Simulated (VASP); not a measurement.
VASP runs on Ba (bcc) share one base input (PBE GGA, plane waves, VASP's PBE PAW potentials (set 64)) and change the settings named in each case.

### KPOINTS
```
Automatic mesh
0
Gamma
9 9 9
0 0 0
```

### POSCAR
```
Ba
1
   -2.5579860000     2.4435340000     2.5203420000
    2.5579860000    -2.4435340000     2.5203420000
    2.5579860000     2.4435340000    -2.5203420000
Ba
1
Direct
  0.0000000000   0.0000000000   0.0000000000
```

INCAR:
```
ALGO  =  Normal   # blocked Davidson
LASPH  =  .True.   # aspherical one-centre terms
NELM  =  100   # most electronic steps
SIGMA  =  0.1   # width (eV)
LWAVE  =  .False.
LREAL  =  .False.   # projection in real space or not
ISIF  =  2   # forces and stress, cell fixed
ENCUT  =  400   # plane-wave cut-off (eV)
SYSTEM  =  Ba
GGA  =  PE   # PBE
LMAXMIX  =  4
PREC  =  Accurate
LCHARG  =  .False.
ISMEAR  =  1   # Methfessel-Paxton
EDIFF  =  1E-6   # SCF stop (eV)
```

POTCAR, in this order: Ba_sv (PBE.64 set). Program: vasp_std.

```json
[
 {"change": "base run", "pressure (GPa)": "0.11", "−TS (eV)": "-0.0011", "electronic steps": "11"},
 {"change": "EDIFF = 1E-2", "pressure (GPa)": "-0.30", "−TS (eV)": "-0.0010", "electronic steps": "6"},
 {"change": "EDIFF = 1E-3", "pressure (GPa)": "-0.27", "−TS (eV)": "-0.0010", "electronic steps": "6"},
 {"change": "EDIFF = 1E-4", "pressure (GPa)": "0.15", "−TS (eV)": "-0.0011", "electronic steps": "9"},
 {"change": "EDIFF = 1E-5", "pressure (GPa)": "0.15", "−TS (eV)": "-0.0011", "electronic steps": "9"},
 {"change": "EDIFF = 1E-8", "pressure (GPa)": "0.11", "−TS (eV)": "-0.0011", "electronic steps": "13"}
]
```
 Unless said otherwise, spin-orbit coupling is left out, though it shifts the bands of the heavy elements here.

Left out are runs that ran out of time, are held back, or changed the cell or the kind of run, fixed moments of cells without a moment, rows past the twelfth, gaps on odd meshes, pressures of charged cells and columns that move by less than the noise.

The compound is Ba in the bcc structure. The cell was not relaxed at this level, it is distorted from the ideal structure.
